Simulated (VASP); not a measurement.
Computed with r2SCAN meta-GGA, VASP's PBE PAW potentials (set 64) (plane waves; VASP 6.6.1).

VASP ran on this input.

### INCAR
```
ISPIN  =  2   # spin-polarised
SIGMA  =  0.05   # width (eV)
ALGO  =  Normal
ISMEAR  =  0   # Gaussian
LASPH  =  .True.
MAGMOM  =  3.8 3.8 0.0 0.0
METAGGA  =  R2SCAN
PREC  =  Accurate
LMAXMIX  =  4
LREAL  =  .False.   # projection in real space or not
ENCUT  =  400
LMIXTAU  =  .True.
ISIF  =  2
LCHARG  =  .False.
EDIFF  =  1E-6   # SCF stop (eV)
NELM  =  100   # most electronic steps
LWAVE  =  .False.
SYSTEM  =  MnSb
LORBIT  =  11   # lm-projected
```

**POSCAR**
```
MnSb
1.0
  2.0683287692  -3.5824505968   0.0000000000
  2.0683287692   3.5824505968   0.0000000000
  0.0000000000   0.0000000000   5.7447173647
Mn Sb
2 2
Direct
  0.0000000000   0.0000000000   0.5000000000
  0.0000000000   0.0000000000   0.0000000000
  0.3333330000   0.6666670000   0.2500000000
  0.6666670000   0.3333330000   0.7500000000
```

File KPOINTS:
```
Automatic mesh
0
Gamma
10 10 6
0 0 0
```

POTCAR, in this order: Mn_pv Sb (PBE.64 set). Program: vasp_std.

The resulting files:

OUTCAR:
```
 ion  position               nearest neighbor table
   1  0.000  0.000  0.500-   3 2.79   4 2.79   4 2.79   3 2.79   4 2.79   3 2.79   2 2.87   2 2.87
  LATTYP: Found a hexagonal cell.
 ALAT       =     4.1366576092
 C/A-ratio  =     1.3887340717
 Subroutine PRICEL returns:
 Original cell was already a primitive cell.
 Subroutine GETGRP returns: Found 24 space group operations
The static configuration has the point symmetry D_3d.
 The point group associated with its full space group is D_6h.
The dynamic configuration has the point symmetry D_3d.
The overall configuration has the point symmetry D_3d.
 Subroutine INISYM returns: Found 24 space group operations
 Subroutine IBZKPT returns following result:
 Found     56 irreducible k-points:

 Following reciprocal coordinates:
            Coordinates               Weight
  0.000000  0.000000  0.000000      1.000000
  0.100000  0.000000  0.000000      6.000000
  0.200000  0.000000  0.000000      6.000000
  0.300000  0.000000  0.000000      6.000000
  0.400000  0.000000  0.000000      6.000000
  0.500000  0.000000  0.000000      3.000000
  0.100000  0.100000  0.000000      6.000000
...
```

OSZICAR:
```
       N       E                     dE             d eps       ncg     rms          rms(c)
DAV:   1     0.220830993463E+03    0.22083E+03   -0.17326E+04  6792   0.118E+03
DAV:   2    -0.736671217046E+02   -0.29450E+03   -0.28449E+03  6078   0.353E+02
DAV:   3    -0.885929060391E+02   -0.14926E+02   -0.14578E+02  6948   0.888E+01
DAV:   4    -0.888939619526E+02   -0.30106E+00   -0.29946E+00  6442   0.124E+01
DAV:   5    -0.889006368630E+02   -0.66749E-02   -0.66740E-02  6656   0.212E+00    0.147E+01
DAV:   6    -0.855653675006E+02    0.33353E+01   -0.31549E+01  6248   0.622E+01    0.183E+01
DAV:   7    -0.821968595307E+02    0.33685E+01   -0.62762E+00  6028   0.303E+01    0.623E+00
DAV:   8    -0.818479326718E+02    0.34893E+00   -0.85844E-01  6090   0.652E+00    0.401E+00
DAV:   9    -0.817058702814E+02    0.14206E+00   -0.42045E-01  6342   0.515E+00    0.214E+00
DAV:  10    -0.819205450341E+02   -0.21467E+00   -0.12162E-01  6008   0.300E+00    0.931E-01
DAV:  11    -0.819771709378E+02   -0.56626E-01   -0.32527E-02  6394   0.125E+00    0.300E-01
DAV:  12    -0.819863314680E+02   -0.91605E-02   -0.73214E-03  6078   0.549E-01    0.126E-01
DAV:  13    -0.819871624555E+02   -0.83099E-03   -0.69973E-04  6346   0.156E-01    0.780E-02
DAV:  14    -0.819872234524E+02   -0.60997E-04   -0.13559E-04  6104   0.898E-02    0.388E-02
DAV:  15    -0.819872277824E+02   -0.43301E-05   -0.76396E-05  5980   0.591E-02    0.272E-02
DAV:  16    -0.819872547269E+02   -0.26945E-04   -0.50228E-06  6382   0.212E-02    0.163E-02
DAV:  17    -0.819872696966E+02   -0.14970E-04   -0.54810E-06  6122   0.172E-02    0.304E-03
DAV:  18    -0.819872788796E+02   -0.91830E-05   -0.96356E-07  3768   0.733E-03    0.134E-03
DAV:  19    -0.819872781602E+02    0.71936E-06   -0.71998E-08  3002   0.208E-03
   1 F= -.81987278E+02 E0= -.81986099E+02  d E =-.235881E-02  mag=     7.3882
```

OUTCAR:
```
------------------------ aborting loop because EDIFF is reached ----------------------------------------
  FORCE on cell =-STRESS in cart. coord.  units (eV):
  Direction    XX          YY          ZZ          XY          YZ          ZX
  --------------------------------------------------------------------------------------
  Total        0.2649809      0.2649809      0.4665450      0.0000000      0.0000000      0.0000000
  in kB        4.9868548      4.9868550      8.7802257      0.0000000      0.0000000      0.0000000
  external PRESSURE =       6.2513118 kB  Pullay stress =       0.0000000 kB
  volume of cell :       85.13
      direct lattice vectors                 reciprocal lattice vectors
     2.068328769 -3.582450597  0.000000000     0.241741065 -0.139569266  0.000000000
     2.068328769  3.582450597  0.000000000     0.241741065  0.139569266  0.000000000
     0.000000000  0.000000000  5.744717365     0.000000000  0.000000000  0.174072968
 POSITION                                       TOTAL-FORCE (eV/Angst)
 -----------------------------------------------------------------------------------
      0.00000      0.00000      2.87236        -0.000000      0.000000     -0.000000
      0.00000      0.00000      0.00000        -0.000000      0.000000     -0.000000
      2.06833      1.19415      1.43618         0.000000      0.000000      0.000000
      2.06833     -1.19415      4.30854        -0.000000     -0.000000      0.000000
 -----------------------------------------------------------------------------------
    total drift:                                0.000000      0.000000     -0.000000
  FREE ENERGIE OF THE ION-ELECTRON SYSTEM (eV)
  ---------------------------------------------------
  free  energy   TOTEN  =       -81.9872781602 eV

  energy  without entropy=      -81.9849193464  energy(sigma->0) =      -81.98609875

 total charge

# of ion       s       p       d       tot
------------------------------------------
    1        0.296   6.228   4.977  11.501
    2        0.296   6.228   4.977  11.501
    3        1.127   1.319   0.040   2.486
    4        1.127   1.319   0.040   2.486
--------------------------------------------------
tot          2.846  15.094  10.035  27.975

 magnetization (x)

# of ion       s       p       d       tot
------------------------------------------
    1        0.042   0.034   3.738   3.815
    2        0.042   0.034   3.738   3.815
    3        0.014  -0.198   0.005  -0.179
    4        0.014  -0.198   0.005  -0.179
--------------------------------------------------
tot          0.112  -0.327   7.487   7.271
```
(Selected blocks of OUTCAR.)

The moments were started parallel, and other spin orders were not tried in this run.

The compound is MnSb in the NiAs type structure. It was relaxed first.
